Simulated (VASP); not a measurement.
# H3CNO in VASP: further runs, part 2 of 2

VASP 6.6.1. Earlier steps stand in the parts before.

### 4 Single point, LDA

File INCAR:

```
ALGO = Normal
EDIFF = 1E-6
ENCUT = 1000
GGA_COMPAT = F
ISIF = 2
ISMEAR = -1
LASPH = T
LCHARG = F
LREAL = Auto
LWAVE = F
NBANDS = 66
NELM = 120
PREC = Accurate
SIGMA = 0.05
```

File KPOINTS:

```
k-points
0
Gamma
  1 1 1
```

File POSCAR:

```
H3CNO
1.0
    8.5748860000      0.0000000000      0.0000000000
    0.0000000000      8.5748860000      0.0000000000
    0.0000000000      0.0000000000      8.5748860000
N H O C
5 15 5 5
Direct
    0.5473775395      0.8496322867      0.7888151516
    0.4969395511      0.2266968914      0.4427464109
    1.0876179578      0.6870761897      0.3834919788
    0.4333352070      0.9154524037      0.1626260687
    0.1812385611      0.3245990676      0.2870125620
    0.5938971084      0.9617737192      0.7758353872
    0.6550407784      0.7981330597      0.7945178513
    0.5083332886      0.8244541094      0.6761722547
    0.6066552955      0.2689248580      0.4283438870
    0.4407988631      0.3165523133      0.4907703729
    0.5100242732      0.1290279544      0.5192138998
    1.1263006878      0.7090473273      0.2796771875
    1.1038747337      0.5822934556      0.4362040498
    0.9805028312      0.6631108565      0.3467567965
    0.3568793801      0.9349278813      0.0754762221
    0.4600994112      1.0137277627      0.2325978444
    0.5249282614      0.8721515365      0.1002578926
    0.2042476133      0.3800516998      0.1760023399
    0.2812865384      0.2659044097      0.3208789015
    0.0895522110      0.2506389006      0.2577410359
    0.7683134213     -0.0926076452      0.4496386308
    0.2711289689      0.3172053833      0.9070674526
    0.2641901012      0.8920351827      0.5495699885
    0.7739228253      0.5376398007      0.9619836345
    0.2076995543      0.7622258768      0.0422163047
    0.7795905392     -0.1498912056      0.3347099891
    0.3600397720      0.3021614515      0.8089786850
    0.1839791223      0.9354643315      0.4586183420
    0.7246277093      0.4755748356      1.0711979145
    0.2830125089      0.6779681969     -0.0273939502
```

Potentials or basis: VASP PAW LDA potentials, release 64 (N_h, H_h, O_h, C_h).

Launch:

```
$ cat potpaw_LDA.64/N_h/POTCAR potpaw_LDA.64/H_h/POTCAR potpaw_LDA.64/O_h/POTCAR potpaw_LDA.64/C_h/POTCAR > POTCAR
$ mpirun -np 1 vasp_gam > vasp.out
```

OUTCAR:

```text
EDIFF = 1E-6
   ENCUT = 1000
   ISIF = 2
   ISMEAR = -1
   LASPH = T
   LREAL = Auto
   NELM = 120
   PREC = Accurate

 ion  position               nearest neighbor table
   1  0.547  0.850  0.789-   7 1.02   8 1.04   6 1.05
   2  0.497  0.227  0.443-  10 1.00   9 1.02  11 1.07
   3  0.088  0.687  0.383-  12 0.97  14 0.99  13 1.02
   4  0.433  0.915  0.163-  15 1.01  17 1.02  16 1.06
   5  0.181  0.325  0.287-  19 1.04  20 1.04  18 1.08
   6  0.594  0.962  0.776-   1 1.05
   7  0.655  0.798  0.795-   1 1.02
   8  0.508  0.824  0.676-   1 1.04
   9  0.607  0.269  0.428-   2 1.02
  10  0.441  0.317  0.491-   2 1.00
  11  0.510  0.129  0.519-   2 1.07
[... 17 lines left out ...]
  29  0.725  0.476  0.071-  24 1.16
  30  0.283  0.678  0.973-  25 1.14

  LATTYP: Found a simple cubic cell.
 ALAT       =     8.5748860000

  Lattice vectors:

 A1 = (   8.5748860000,   0.0000000000,   0.0000000000)
 A2 = (   0.0000000000,   8.5748860000,   0.0000000000)
 A3 = (   0.0000000000,   0.0000000000,   8.5748860000)

Analysis of symmetry for initial positions (statically):
=====================================================================
 Subroutine PRICEL returns:
 Original cell was already a primitive cell.

 Routine SETGRP: Setting up the symmetry group for a
 simple cubic supercell.

 Subroutine GETGRP returns: Found  1 space group operations
 (whereof  1 operations were pure point group operations)
 out of a pool of 48 trial point group operations.

The static configuration has the point symmetry C_1 .

Analysis of symmetry for dynamics (positions and initial velocities):
=====================================================================
 Subroutine PRICEL returns:
 Original cell was already a primitive cell.

 Routine SETGRP: Setting up the symmetry group for a
 simple cubic supercell.

 Subroutine GETGRP returns: Found  1 space group operations
 (whereof  1 operations were pure point group operations)
 out of a pool of 48 trial point group operations.

The dynamic configuration has the point symmetry C_1 .

 Subroutine INISYM returns: Found  1 space group operations
 (whereof  1 operations are pure point group operations),
 and found     1 'primitive' translations

----------------------------------------------------------------------------------------

                                     Primitive cell

  volume of cell :     630.5000

  direct lattice vectors                    reciprocal lattice vectors
     8.574886000  0.000000000  0.000000000     0.116619626  0.000000000  0.000000000
     0.000000000  8.574886000  0.000000000     0.000000000  0.116619626  0.000000000
     0.000000000  0.000000000  8.574886000     0.000000000  0.000000000  0.116619626

  length of vectors
     8.574886000  8.574886000  8.574886000     0.116619626  0.116619626  0.116619626

  position of ions in fractional coordinates (direct lattice)
     0.547377539  0.849632287  0.788815152
     0.496939551  0.226696891  0.442746411
     0.087617958  0.687076190  0.383491979
     0.433335207  0.915452404  0.162626069
     0.181238561  0.324599068  0.287012562
     0.593897108  0.961773719  0.775835387
[... 22 lines left out ...]
     0.724627709  0.475574836  0.071197914
     0.283012509  0.677968197  0.972606050

  ion indices of the primitive-cell ions
   primitive index   ion index
                 1           1
                 2           2
                 3           3
                 4           4
                 5           5
                 6           6
[... 22 lines left out ...]
                29          29
                30          30

----------------------------------------------------------------------------------------

 KPOINTS: k-points

Automatic generation of k-mesh.
 Grid dimensions read from file:
 generate k-points for:    1    1    1

 Generating k-lattice:

  Cartesian coordinates                     Fractional coordinates (reciprocal lattice)
     0.116619626  0.000000000  0.000000000     1.000000000  0.000000000  0.000000000
     0.000000000  0.116619626  0.000000000     0.000000000  1.000000000  0.000000000
     0.000000000  0.000000000  0.116619626     0.000000000  0.000000000  1.000000000

  Length of vectors
     0.116619626  0.116619626  0.116619626

  Shift w.r.t. Gamma in fractional coordinates (k-lattice)
     0.000000000  0.000000000  0.000000000

 Subroutine IBZKPT returns following result:
 ===========================================

 Found      1 irreducible k-points:

 Following reciprocal coordinates:
            Coordinates               Weight
  0.000000  0.000000  0.000000      1.000000
   k-points           NKPTS =      1   k-points in BZ     NKDIM =      1   number of bands    NBANDS=     66
   number of dos      NEDOS =    301   number of ions     NIONS =     30
   total plane-waves  NPLWV = 729000
   dimension x,y,z NGX =    90 NGY =   90 NGZ =   90
   dimension x,y,z NGXF=   180 NGYF=  180 NGZF=  180
   ions per type =               5  15   5   5
   NGX,Y,Z   is equivalent  to a cutoff of  17.45, 17.45, 17.45 a.u.
   NGXF,Y,Z  is equivalent  to a cutoff of  34.90, 34.90, 34.90 a.u.
 SYSTEM =  unknown system
   PREC   = accura    normal or accurate (medium, high low for compatibility)
   ISTART =      0    job   : 0-new  1-cont  2-samecut
   ICHARG =      2    charge: 1-file 2-atom 10-const
   ISPIN  =      1    spin polarized calculation?
   LNONCOLLINEAR =      F non collinear calculations
   LSORBIT =      F    spin-orbit coupling
   LASPH  =      T    aspherical Exc in radial PAW
   ENCUT  = 1000.0 eV  73.50 Ry    8.57 a.u.  22.11 22.11 22.11*2*pi/ulx,y,z
   NELM   =    120;   NELMIN=  2; NELMDL= -5     # of ELM steps
   EDIFF  = 0.1E-05   stopping-criterion for ELM
   LREAL  =      T    real-space projection
   EDIFFG = 0.1E-04   stopping-criterion for IOM
   NSW    =      0    number of steps for IOM
[... 5 lines left out ...]
   TEBEG  =    0.0;   TEEND  =   0.0 temperature during run
   PSTRESS=    0.0 pullay stress
   NELECT =      90.0000    total number of electrons
   NUPDOWN=      -1.0000    fix difference up-down
   EMIN   =  10.00;   EMAX   =-10.00  energy-range for DOS
   EFERMI =   0.00;   METHOD = LEGACY
   ISMEAR =    -1;   SIGMA  =   0.05  broadening in eV -4-tet -1-fermi 0-gaus
   EFERMI_NEDOS =   21; number of points for ismear=-14 and -15
   IALGO  =     38    algorithm
   IMIX   =      4    mixing-type and parameters
     AMIX     =   0.40;   BMIX     =  1.00
     AMIX_MAG =   1.60;   BMIX_MAG =  1.00
  volume/ion in A,a.u.               =      21.02       141.83
  Fermi-wavevector in a.u.,A,eV,Ry     =   0.855580  1.616812  9.959699  0.732017
  Thomas-Fermi vector in A             =   1.972351
   LORBIT       =      0    0 simple, 1 ext, 2 COOP (PROOUT), +10 PAW based schemes
   GGA     = CA    functional components
   LHFCALC =     F    Hartree Fock is set to
   AEXX    =    0.0000 exact exchange contribution
   IVDW    =     0    specifies the selected vdW correction
   LEPSILON=     F    determine dielectric tensor
   LRPA    =     F    only Hartree local field effects (RPA)
 non-spin polarized calculation
  energy-cutoff  :     1000.00
  volume of cell :      630.50
 maximum number of plane-waves:     22573
 NGX is ok and might be reduce to    90
   NGX = 45   NGY = 45   NGZ = 45

 number of electron      90.0000000 magnetization

 Free energy of the ion-electron system (eV)
  ---------------------------------------------------
  ext. energy  EPLUGINS =         0.00000000
  ---------------------------------------------------
  free energy    TOTEN  =      -180.46417017 eV

  energy without entropy =     -180.46417017  energy(sigma->0) =     -180.46417017

 E-fermi :  -2.0483     XC(G=0):  -5.3408

 val. band max:       -3.3055122310   @ k =   0.0000   0.0000   0.0000
 cond. band min:      -0.5084722084   @ k =   0.0000   0.0000   0.0000
 fundamental gap:      2.7970400226
 Fermi energy:        -2.0483367258

 k-point     1 :       0.0000    0.0000    0.0000
  band No.  band energies     occupation
      1     -27.3242      2.00000
      2     -26.8902      2.00000
      3     -26.7278      2.00000
      4     -26.6939      2.00000
      5     -26.1903      2.00000
      6     -19.1570      2.00000
[... 49 lines left out ...]
     56       1.7072      0.00000
     57       2.1233      0.00000
 [bands above 57 left out]

------------------------ aborting loop because EDIFF is reached ----------------------------------------

  FORCE on cell =-STRESS in cart. coord.  units (eV):
  Direction    XX          YY          ZZ          XY          YZ          ZX
  --------------------------------------------------------------------------------------
  -------------------------------------------------------------------------------------
  Total        3.4790353     -0.8276895     -1.0380784     -1.7943468      2.6722399      3.2506908
  in kB        8.8406531     -2.1032599     -2.6378838     -4.5596542      6.7904877      8.2604020
  external PRESSURE =       1.3665031 kB  Pullay stress =       0.0000000 kB

 VOLUME and BASIS-vectors are now :
 -----------------------------------------------------------------------------
  energy-cutoff  :     1000.00
  volume of cell :      630.50
      direct lattice vectors                 reciprocal lattice vectors
     8.574886000  0.000000000  0.000000000     0.116619626  0.000000000  0.000000000
     0.000000000  8.574886000  0.000000000     0.000000000  0.116619626  0.000000000
     0.000000000  0.000000000  8.574886000     0.000000000  0.000000000  0.116619626

 POSITION                                       TOTAL-FORCE (eV/Angst)
 -----------------------------------------------------------------------------------
      4.69370      7.28550      6.76400         0.766880      0.949929     -0.811691
      4.26120      1.94390      3.79650         0.861909     -2.138866     -0.007246
      0.75131      5.89160      3.28840        -1.788125      0.018849      2.307056
      3.71580      7.84990      1.39450         0.661448      0.497001      1.175574
      1.55410      2.78340      2.46110        -0.387340      0.968232     -1.932711
      5.09260      8.24710      6.65270        -0.866455     -0.045837      0.166842
[... 22 lines left out ...]
      6.21360      4.07800      0.61051         1.151032      1.469826     -2.501485
      2.42680      5.81350      8.33999        -0.618059      0.405418      0.409690
 -----------------------------------------------------------------------------------
    total drift:                               -0.000978     -0.000323     -0.003225

  FREE ENERGIE OF THE ION-ELECTRON SYSTEM (eV)
  ---------------------------------------------------
  free  energy   TOTEN  =      -180.4641701684 eV

  energy  without entropy=     -180.4641701684  energy(sigma->0) =     -180.46417017
```

Wall time 4.3 min (1 thread of Intel Xeon Platinum 8175M at 2.50GHz (Skylake/Cascade Lake), shared host); peak memory 0.9 GiB.

What came out:

```yaml
Free_energy: -180.4642 eV
Pressure: 0.1 GPa
Largest_force: 4.351 eV/Å
```

Forces on the atoms (eV/Å):
```
N    0.767  0.950 -0.812
N    0.862 -2.139 -0.007
N   -1.788  0.019  2.307
N    0.661  0.497  1.176
N   -0.387  0.968 -1.933
H   -0.866 -0.046  0.167
H    0.040 -0.911  0.157
H   -0.044  0.007  0.605
H    0.482 -0.025 -0.346
H   -0.873  0.512  0.998
H   -0.535  1.521 -0.714
H    2.436 -0.072 -2.228
H    1.504 -0.598 -0.370
H   -2.332  0.195 -0.105
H   -0.538  0.878  0.090
H   -0.200 -0.799 -1.107
H    0.634  0.145  0.282
H   -0.023 -0.751  1.782
H   -0.280 -0.261 -0.304
H    0.749 -0.026  0.545
O   -0.365  1.394  2.642
O    1.156 -0.217 -1.303
O    2.868 -1.083  3.088
O   -1.176 -1.414  2.524
O    0.135 -0.994 -0.859
C    0.261 -1.332 -2.635
C   -1.156  0.179  1.311
C   -2.524  1.528 -2.861
C    1.151  1.470 -2.501
C   -0.618  0.405  0.410
```

Levels at points of the mesh, in eV from the Fermi level:
```
           k point  band 42  band 43  band 44  band 45  band 46  band 47  band 48  band 49
(0.00, 0.00, 0.00)    -2.42    -1.89    -1.38    -1.26     1.54     1.62     1.72     1.81
```

Caveat: the k points lie up to 0.73 Å⁻¹ apart.

### 5 Summary

```csv
cell,pressure (GPa),largest force (eV/Å)
"as given, atomic positions A",-0.5,3.68
"as given, atomic positions B",0.8,4.84
"as given, atomic positions C",0.1,4.35
```

Alike in all rows: task single point; level LDA; potentials or basis VASP PAW LDA potentials, release 64 (N_h, H_h, O_h, C_h); no spin polarisation; k mesh 1 × 1 × 1; cutoff (eV) 1000; smearing fermi-dirac 0.05 eV.

Caveats: all runs use coarse meshes.

Total energies depend on the potentials used, so only differences within one code and one set of settings carry meaning.
